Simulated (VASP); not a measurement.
A convergence study with VASP on HfO2 (fluorite): a few settings are varied, all else stays as given below, so the limit is that of these other settings. The cell's lengths are 1 % over those of the tabulated start and one atom is moved, so it is off equilibrium.

```
CELL_PARAMETERS angstrom
      0.00000     2.56540     2.56540
      2.56540     0.00000     2.56540
      2.56540     2.56540     0.00000
ATOMIC_POSITIONS crystal
  Hf 0.00000 0.00000 0.00000
  O  0.25000 0.25000 0.25000
  O  0.73819 0.76181 0.76181
```

These are PBE GGA, VASP's PBE PAW potentials (set 64) (plane waves; VASP) values and carry that method's errors. The last row used: LREAL = Auto, 700 eV cut-off, 6×6×6 Γ-centred mesh, Gaussian smearing of 0.050 eV, potentials Hf_pv O.

Unless said otherwise, spin-orbit coupling is left out, though it shifts the bands of the heavy elements here. Gaps are read on the run's mesh, which can miss a band edge.

```
setting                                        E (eV/atom)  pressure (GPa)  largest force (eV/Å)  gap on the mesh (eV)  plane waves
---------------------------------------------  -----------  --------------  --------------------  --------------------  -----------
ENCUT = 400, LREAL = .FALSE., PREC = Normal       -10.0824          -13.46                 0.575                 3.708          636
ENCUT = 500, LREAL = .FALSE., PREC = Normal       -10.0677           -7.84                 0.581                 3.696          881
ENCUT = 600, LREAL = .FALSE., PREC = Normal       -10.0694           -8.02                 0.581                 3.698         1158
ENCUT = 700, LREAL = .FALSE., PREC = Normal       -10.0718           -8.04                 0.581                 3.700         1435
ENCUT = 500, LREAL = .FALSE., PREC = Accurate     -10.0676           -7.86                 0.581                 3.696          881
ENCUT = 600, LREAL = .FALSE., PREC = Accurate     -10.0694           -8.02                 0.580                 3.698         1158
ENCUT = 400, LREAL = Auto, PREC = Normal          -10.0819          -13.45                 0.573                 3.708          636
ENCUT = 500, LREAL = Auto, PREC = Normal          -10.0659           -7.91                 0.556                 3.696          881
ENCUT = 600, LREAL = Auto, PREC = Normal          -10.0696           -8.01                 0.578                 3.698         1158
ENCUT = 700, LREAL = Auto, PREC = Normal               ___             ___                   ___                 3.700         1435
ENCUT = 400, LREAL = Auto, PREC = Accurate             ___             ___                 0.577                 3.708          636
ENCUT = 500, LREAL = Auto, PREC = Accurate        -10.0683           -7.87                 0.577                 3.696          881
ENCUT = 600, LREAL = Auto, PREC = Accurate        -10.0697           -8.02                 0.581                 3.698         1158
ENCUT = 700, LREAL = Auto, PREC = Accurate        -10.0722           -7.96                 0.581                 3.700         1435
```

### Question
What belongs in the gaps?

### Answer

- ENCUT = 400, LREAL = Auto, PREC = Accurate, E (eV/atom): -10.0809
- ENCUT = 400, LREAL = Auto, PREC = Accurate, pressure (GPa): -13.55
- ENCUT = 700, LREAL = Auto, PREC = Normal, E (eV/atom): -10.0716
- ENCUT = 700, LREAL = Auto, PREC = Normal, pressure (GPa): -8.19
- ENCUT = 700, LREAL = Auto, PREC = Normal, largest force (eV/Å): 0.587

Left out are rungs that failed or repeat a setting and relaxations that didn't move; long series are thinned to 24 rows.

The compound is HfO2 in the fluorite structure, the high-temperature cubic form, which is unstable at 0 K; the monoclinic form is the stable one. The cell was not relaxed at this level, it is distorted from the ideal structure.
